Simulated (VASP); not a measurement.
Method: PBE GGA, VASP's PBE PAW potentials (set 64) (plane waves; VASP).

A VASP calculation is set up with these files.

POSCAR:
```
BaAl4
1
   -2.2903908686     2.2903908686     5.6571589161
    2.2903908686    -2.2903908686     5.6571589161
    2.2903908686     2.2903908686    -5.6571589161
Ba Al
1 4
Direct
  0.0000000000   0.0000000000   0.0000000000
  0.7500000000   0.2500000000   0.5000000000
  0.2500000000   0.7500000000   0.5000000000
  0.3807248980   0.3807248980   0.0000000000
  0.6192751020   0.6192751020   0.0000000000
```

### KPOINTS
```
Regular mesh
0
gamma
11 11 11
0 0 0
```

### INCAR
```
! general
SYSTEM  = BaAl4
PREC    = Accurate
ENCUT   = 400
LREAL   = .FALSE.
LASPH   = .TRUE.

! electronic loop
EDIFF   = 1E-7
NELM    = 100
ALGO    = Normal
LMAXMIX = 4

! smearing
ISMEAR  = -5

! functional
GGA     = PE

! ions
ISIF    = 2

! output
LWAVE   = .FALSE.
LCHARG  = .TRUE.
LORBIT  = 11
NEDOS   = 601

! other
LEFG    = .TRUE.
```

POTCAR, in this order: Ba_sv Al (PBE.64 set). Program: vasp_std.

Output

OSZICAR:
```
       N       E                     dE             d eps       ncg     rms          rms(c)
DAV:   1     0.710849036686E+02    0.71085E+02   -0.74279E+03  3780   0.985E+02
DAV:   2    -0.129171077143E+02   -0.84002E+02   -0.82758E+02  5483   0.155E+02
DAV:   3    -0.180529534936E+02   -0.51358E+01   -0.51150E+01  5072   0.403E+01
DAV:   4    -0.181444674849E+02   -0.91514E-01   -0.91491E-01  5380   0.618E+00
DAV:   5    -0.181463235740E+02   -0.18561E-02   -0.18565E-02  5515   0.661E-01    0.492E+00
DAV:   6    -0.180989663948E+02    0.47357E-01   -0.58762E-02  4662   0.134E+00    0.291E+00
DAV:   7    -0.180752813466E+02    0.23685E-01   -0.57282E-02  4739   0.171E+00    0.243E-01
DAV:   8    -0.180746321410E+02    0.64921E-03   -0.73761E-03  4529   0.419E-01    0.168E-01
DAV:   9    -0.180747061821E+02   -0.74041E-04   -0.46002E-04  5026   0.128E-01    0.869E-02
DAV:  10    -0.180747167693E+02   -0.10587E-04   -0.10663E-04  4893   0.666E-02    0.136E-02
DAV:  11    -0.180747062963E+02    0.10473E-04   -0.29956E-05  4767   0.295E-02    0.169E-02
DAV:  12    -0.180747076739E+02   -0.13775E-05   -0.17162E-06  4856   0.760E-03    0.738E-03
DAV:  13    -0.180747080904E+02   -0.41651E-06   -0.58203E-07  4893   0.350E-03    0.235E-03
DAV:  14    -0.180747078498E+02    0.24057E-06   -0.26719E-08  2583   0.136E-03    0.436E-04
DAV:  15    -0.180747078539E+02   -0.40500E-08   -0.23089E-09  2478   0.343E-04
   1 F= -.18074708E+02 E0= -.18074708E+02  d E =0.000000E+00
```

### OUTCAR
```
------------------------ aborting loop because EDIFF is reached ----------------------------------------
  FORCE on cell =-STRESS in cart. coord.  units (eV):
  Direction    XX          YY          ZZ          XY          YZ          ZX
  --------------------------------------------------------------------------------------
  Total       -0.0684104     -0.0684104      0.2523916      0.0000000     -0.0000000     -0.0000000
  in kB       -0.9233258     -0.9233258      3.4064968      0.0000000     -0.0000000     -0.0000000
  external PRESSURE =       0.5199484 kB  Pullay stress =       0.0000000 kB
  volume of cell :      118.71
      direct lattice vectors                 reciprocal lattice vectors
    -2.290390869  2.290390869  5.657158916     0.000000000  0.218303350  0.088383587
     2.290390869 -2.290390869  5.657158916     0.218303350  0.000000000  0.088383587
     2.290390869  2.290390869 -5.657158916     0.218303350  0.218303350  0.000000000
  FREE ENERGIE OF THE ION-ELECTRON SYSTEM (eV)
  ---------------------------------------------------
  free  energy   TOTEN  =       -18.0747078539 eV

  energy  without entropy=      -18.0747078539  energy(sigma->0) =      -18.07470785

 total charge

# of ion       s       p       d       tot
------------------------------------------
    1        2.014   5.579   0.405   7.997
    2        0.434   0.340   0.000   0.774
    3        0.434   0.340   0.000   0.774
    4        0.429   0.378   0.000   0.807
    5        0.429   0.378   0.000   0.807
--------------------------------------------------
tot          3.740   7.016   0.405  11.160
```
(Selected blocks of OUTCAR.)

The compound is BaAl4 in the sg139 structure. It was relaxed first.
